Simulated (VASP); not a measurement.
These are PBE GGA, VASP's PBE PAW potentials (set 64) (plane waves; VASP) values and carry that method's errors.

VASP input:

### INCAR
```
SYSTEM = SnTe
PREC = Accurate; ENCUT = 480; LREAL = F
LASPH = T
EDIFF = 1E-7; NELM = 100; ALGO = Normal
LMAXMIX = 4
ISMEAR = 0; SIGMA = 0.05
GGA = PE
ISIF = 2
LWAVE = F; LCHARG = F
```

### POSCAR
```
SnTe
1.0
  0.0000000000   3.2342491061   3.2342491061
  3.2022268377   0.0000000000   3.2342491061
  3.2022268377   3.2342491061   0.0000000000
Sn Te
1 1
Direct
  0.0000000000   0.0000000000   0.0000000000
  0.5000000000   0.5000000000   0.5000000000
```

File KPOINTS:
```
Automatic mesh
0
Gamma
8 8 8
0 0 0
```

POTCAR, in this order: Sn_d Te (PBE.64 set). Program: vasp_std.

Question: Predict the energy per atom (σ→0).

Answer: 
```
Property                        Value
---------------------  --------------
energy per atom (σ→0)  -3.780 eV/atom
```

**OSZICAR**
```
...
DAV:   8    -0.756023684151E+01   -0.97440E-03   -0.74803E-03  1814   0.823E-01    0.159E-01
DAV:   9    -0.756031844857E+01   -0.81607E-04   -0.75023E-04  2114   0.279E-01    0.435E-02
DAV:  10    -0.756034345434E+01   -0.25006E-04   -0.97373E-05  1766   0.823E-02    0.266E-02
DAV:  11    -0.756035247678E+01   -0.90224E-05   -0.34901E-05  1818   0.462E-02    0.182E-02
DAV:  12    -0.756035252378E+01   -0.46993E-07   -0.20221E-06  2072   0.106E-02    0.979E-03
DAV:  13    -0.756035211248E+01    0.41130E-06   -0.26886E-07  1812   0.367E-03    0.318E-03
DAV:  14    -0.756035204692E+01    0.65554E-07   -0.30302E-07  1428   0.618E-03
   1 F= -.75603520E+01 E0= -.75602595E+01  d E =-.185030E-03
```

The compound is SnTe in the rock salt structure, which distorts at low temperature. This cell was strained or had an atom moved on purpose.
